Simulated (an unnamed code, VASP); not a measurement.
## TiTeSe in two plane-wave programs

Wanted: the spread between two codes on one cell, functional and k mesh. The cell is taken from a series of runs on this material, whose earlier steps may have relaxed, scaled, displaced or heated it; both programs get it as it stands.

Program: the unnamed code. Level of theory: plane waves, with VASP 6.6.1 beside it; PBEsol. Results are calculated unless marked as measured.

### 1. Set-up

The cell holds 3 atoms: 1 Ti, 1 Se and 1 Te. Cell: a = 3.570 Å, b = 3.570 Å, c = 30.000 Å, α = 90.0°, β = 90.0°, γ = 120.0°. Vacuum lies along c.

### 2. The unnamed code: zone-centre phonons, PBEsol

The unnamed code runs on its PAW soft_1 files.

Second derivatives magnify differences that forces hide, and they need a tight electronic threshold.

Contents of input.yaml:

```yaml
crystal:
  lattice:
    - [3.5700281122, 0.0, 0.0]
    - [-1.7850140561, 3.0917350374, 0.0]
    - [0.0, 0.0, 30.0]
  atoms:
    - { symbol: Ti, position: [0.0, 0.0, 0.3369553401] }
    - { symbol: Se, position: [0.3333333333, 0.6666666667, 0.3845335549] }
    - { symbol: Te, position: [0.6666666667, 0.3333333333, 0.2751777716] }
  periodic: [true, true, false]
kpoints:
  mp_grid: { grid: [15, 15, 1] }
hamiltonian:
  xc: pbesol
  pseudopotentials: { kind: paw, paw: { folder: soft_1 }, xc_functional: pbe }
scf:
  occupations: { method: methfessel_paxton, width: 0.2 }
output:
  eigenvalues: true
phonons:
  method: dfpt
```

Command:

```sh
$ dft run input.yaml --threads 4 --pin off --max-ram 16384MiB --backend cpu --events-out ev --progress --plain --runs-dir out
```

Numbers of over 12 decimals in the logs are rounded to 6 here.

Log:

```text
Engine: dft, aarch64-unknown-linux-gnu
Pseudopotentials: kind: paw
Pseudopotential: Ti, paw, valence charge 12, recommended cutoff 420 eV (normal), soft_1/Ti.paw
Pseudopotential: Se, paw, valence charge 16, recommended cutoff 420 eV (normal), soft_1/Se.paw
Pseudopotential: Te, paw, valence charge 16, recommended cutoff 420 eV (normal), soft_1/Te.paw
Functional definition: PBEsol
  exchange = pbesol_x
  correlation = pbesol_c
Crystal: 3 atoms, lattice volume = 331.127 Å³
Basis set: ecut = 420 eV, 6383 PW (Γ), exchange–correlation on 48×48×432 points (8 copies of the dense FFT grid, shifted against one another)
Bands: 27, of which v1, the nominal top of the filled ones, is band 22 counted from 1 (21 counted from 0)
Symmetry: 6 space group operations
k-points: 64 of 225 (irreducible under 2 space group operations, time reversal used)
Non-local potential: Ti, projectors of the file, l = 0: 3, l = 1: 2, l = 2: 3, l = 3: 1
Non-local potential: Se, projectors of the file, l = 0: 2, l = 1: 2, l = 2: 3, l = 3: 1
Non-local potential: Te, projectors of the file, l = 0: 2, l = 1: 2, l = 2: 2, l = 3: 1
PAW form: soft (Blöchl's): semilocal exchange-correlation on the pseudo side does not see the compensation charge
PAW frozen core: Ti, regenerated for the run's functional, and the local potential with it (the file was generated under x = pbe(κ = 0.804, μ = 0.219515), c = pbe(β = 0.066725))
PAW frozen core: Se, regenerated for the run's functional, and the local potential with it (the file was generated under x = pbe(κ = 0.804, μ = 0.219515), c = pbe(β = 0.066725))
PAW frozen core: Te, regenerated for the run's functional, and the local potential with it (the file was generated under x = pbe(κ = 0.804, μ = 0.219515), c = pbe(β = 0.066725))
PAW one-centre angular grid: Ti, 590 points (default); XC on 64 Gauss nodes
PAW one-centre angular grid: Se, 590 points (default); XC on 64 Gauss nodes
PAW one-centre angular grid: Te, 590 points (default); XC on 64 Gauss nodes
Initial density: superposition of atomic densities (neutral atoms: chi_scale 0, normalization atom)
Initial wavefunctions: pseudopotential atomic-orbital guess
Functional: x = pbesol(κ = 0.804, μ = 0.123457), c = pbesol(β = 0.046)
SCF iter   1: F=—  HF=-14802.953695 eV  |F-HF|=—  |Δ(HF+E_count)|=         —  Δρ=1.64e-2  dr2=2.28e0  ethr=3.10e-3  ⟨swp⟩=13.7  Hψ=11754  notcnv=0
preconditioner: auto → LDOS  [metal: Δε(μ)=0.097 eV  Ē_g=7.101 eV  σ=0.200 eV  W_gap=0.38  n_scr=18 (ndim 8)  ℏωp=8.2 eV  f_vac=0.752  D(μ)=1.28/eV (n_scr^D=6)  β→1.0]
SCF iter   2: F=—  HF=-14803.383389 eV  |F-HF|=—  |Δ(HF+E_count)|=   4.30e-1  S|Δr|=    0.00e0  Δρ=1.55e-2  dr2=7.02e0  ethr=3.10e-3  ⟨swp⟩=5.2  Hψ=5032  notcnv=0  recentre
SCF iter   3: F=—  HF=-14802.471878 eV  |F-HF|=—  |Δ(HF+E_count)|=   9.12e-1  S|Δr|=    0.00e0  Δρ=4.68e-3  dr2=2.94e-1  ethr=3.10e-3  ⟨swp⟩=4.4  Hψ=4334  notcnv=0
SCF iter   4: F=—  HF=-14802.441318 eV  |F-HF|=—  |Δ(HF+E_count)|=   3.06e-2  S|Δr|=    0.00e0  Δρ=2.02e-3  dr2=2.51e-2  ethr=6.69e-4  ⟨swp⟩=2.3  Hψ=2834  notcnv=0  defer=1
SCF iter   5: F=—  HF=-14802.438655 eV  |F-HF|=—  |Δ(HF+E_count)|=   2.66e-3  S|Δr|=    0.00e0  Δρ=5.60e-4  dr2=1.71e-3  ethr=5.70e-5  ⟨swp⟩=2.8  Hψ=2978  notcnv=0  defer=1
SCF iter   6: F=—  HF=-14802.438577 eV  |F-HF|=—  |Δ(HF+E_count)|=   7.79e-5  S|Δr|=    0.00e0  Δρ=1.82e-4  dr2=1.26e-4  ethr=3.88e-6  ⟨swp⟩=3.2  Hψ=3123  notcnv=0  defer=1
SCF iter   7: F=—  HF=-14802.438600 eV  |F-HF|=—  |Δ(HF+E_count)|=   2.24e-5  S|Δr|=    0.00e0  Δρ=3.33e-5  dr2=4.92e-6  ethr=2.86e-7  ⟨swp⟩=3.3  Hψ=3123  notcnv=0  defer=1
SCF iter   8: F=—  HF=-14802.438600 eV  |F-HF|=—  |Δ(HF+E_count)|=   8.37e-7  S|Δr|=    0.00e0  Δρ=8.46e-6  dr2=2.14e-7  ethr=1.12e-8  ⟨swp⟩=3.6  Hψ=3194  notcnv=0  defer=1
SCF iter   9: F=—  HF=-14802.438660 eV  |F-HF|=—  |Δ(HF+E_count)|=   5.97e-5  S|Δr|=    0.00e0  Δρ=1.99e-6  dr2=1.16e-8  ethr=4.87e-10  ⟨swp⟩=3.6  Hψ=3691  notcnv=0  defer=1
SCF iter  10: F=—  HF=-14802.438660 eV  |F-HF|=—  |Δ(HF+E_count)|=   1.19e-7  S|Δr|=    0.00e0  Δρ=4.58e-7  dr2=6.93e-10  ethr=2.63e-11  ⟨swp⟩=3.2  Hψ=3320  notcnv=0  defer=1
SCF iter  11: F=—  HF=-14802.438660 eV  |F-HF|=—  |Δ(HF+E_count)|=   7.34e-9  S|Δr|=    0.00e0  Δρ=1.04e-7  dr2=3.93e-11  ethr=1.57e-12  ⟨swp⟩=3.6  Hψ=3710  notcnv=0  defer=1
SCF iter  12: F=—  HF=-14802.438660 eV  |F-HF|=—  |Δ(HF+E_count)|=   2.59e-9  S|Δr|=    0.00e0  Δρ=3.00e-8  dr2=1.66e-11  ethr=1.00e-12  ⟨swp⟩=14.1  Hψ=12035  notcnv=0
SCF iter  13: F=-14802.438660 eV  HF=-14802.438660 eV  |F-HF|=1.91e-10  |Δ(HF+E_count)|=  3.17e-10  S|Δr|=    0.00e0  Δρ=1.07e-8  dr2=3.84e-13  ethr=1.00e-12  ⟨swp⟩=8.1  Hψ=8690  notcnv=0
SCF 1 converged in 13 iterations: F = -14802.438660 eV  dr2 = 3.84e-13
  greatest PAW one-centre occupation: 1.000 electrons in one spin orbital (limit 2), on the Se atom at site 1 (counted from 0), in its partial waves of l = 2
DFPT response loops at Γ: preconditioner auto → none (partly filled bands, converged f_vac=0.760); β = 0.50; Broyden in place of MSR1
SCF converged after 13 iterations
Stability not checked: this state was not tested for a lower state beside it, because cold or Methfessel-Paxton smearing, or corrected tetrahedra, fill the levels in a way that the test cannot read (fill_not_monotonic; see scf.lower_state_search)
Free energy (F): -14802.438660 eV
Harris-Foulkes:  -14802.438660 eV  (|F-HF|=1.91e-10)
Internal energy: -14802.439373 eV  (E = F + TS)
E sigma→0 (E₀):  -14802.438838 eV
Entropy (-TS):   0.000713 eV (0.238 meV/atom)
Fermi energy:    -4.886595 eV
Step filling:    the computed levels leave a gap of 0.0000 eV = 0.0 smearing widths at the electron count; against every level under it full and every level over it empty, smearing changes F+E_penalty+E_count by +1.438 meV and its σ→0 estimate by +1.260 meV
--- Per-component energies (eV) ---
  E_band       = -1452.118012
  E_kinetic    = 564.247738
  E_local      = -96996.712615  (includes V_loc(G=0)·N_el)
  E_nonlocal   = -222.610016
  E_hartree    = 48149.684939
  E_xc         = -321.837819
  E_vxc        = -337.826218  (∫ρ·V_xc dr)
  E_paw        = -7696.952702  (= ΣΔE_a)
  E_vpaw       = -758.586433  (= ΣTr[D̂ρ^β])
  E_aug_tail   = -0.000366  (compensation charges beyond the density's cutoff)
  E_ewald      = 41720.218820
  E_core_change = 1.522648  (= ΣΔE_core)
  E_smearing   = 0.000713  (= −TS)
  E_closure    = -0.000000  (closes the sum)
  Σ components = -14802.438660   (vs F -14802.438660, Δ=0.00e0)
--- Band table (eV; the first three rows and the last of 64) ---
  k-point 0: bands = [... 18 lower, -7.0883, -6.7971, -4.5004, -4.5004, -4.1505, -3.7556, -3.7556, -1.2703, ... 1 higher]
  k-point 1: bands = [... 18 lower, -7.0820, -6.5685, -4.8034, -4.6659, -4.2876, -3.6555, -3.6266, -1.6167, ... 1 higher]
  k-point 2: bands = [... 18 lower, -7.0702, -6.3584, -5.6274, -4.9658, -4.3940, -3.5696, -3.4422, -2.1747, ... 1 higher]
  k-point 63: bands = [... 18 lower, -7.8825, -7.7801, -7.1022, -6.6637, -4.2436, -3.7264, -3.3667, -2.5863, ... 1 higher]
--- Phonons (Γ-DFPT): 6 representative perturbations + reference, on 64 of 225 k-points (Σ response iterations 28) ---
  k mesh reduced under 2 symmetry operations, with k and −k counted as one. Each operation leaves every solved perturbation unchanged. A smaller set is not used because it would not reduce the number of displacements times k-points to solve
  ASR residual: 3.048e-5 → 0.000e0 eV/Å²; symmetrization residual: 4.467e-5 eV/Å²
  ASR residual per site (eV/Å²): 2.62e-5 1.58e-5 3.05e-5
  Γ frequencies (cm⁻¹): 0.00 0.00 0.00 105.32 105.32 160.34 204.45 204.45 316.90
  non-analytic LO–TO correction: not included (Born effective charges unavailable; polar crystals: no LO–TO splitting at Γ)
```

Elapsed: 1.8 min, on 4 threads of Arm Neoverse V2, shared host; peak memory 2.2 GiB.

In the SCF lines HF is the Harris–Foulkes energy and dr2 the Hartree energy of the density residual, in eV; the loop may stop once dr2 is under the threshold and the program's other checks hold. Hψ counts applications of the Hamiltonian.

(Continued in part 2 of 2.)

[Lines on the potential files, build, host, timing and source positions are cut from VASP's logs without a mark.]

[Logs are printed without paths, hosts, clocks, repeated set-up lines and the standing remarks that a program may print on its own settings, such as how far it seeks lower states.]

[Hosts, paths, dates, database ids (printed as entryN), source tags and the programs' standing remarks are cut or masked in the printed files.]

[VASP runs that did not converge can be left out without a line of their own.]
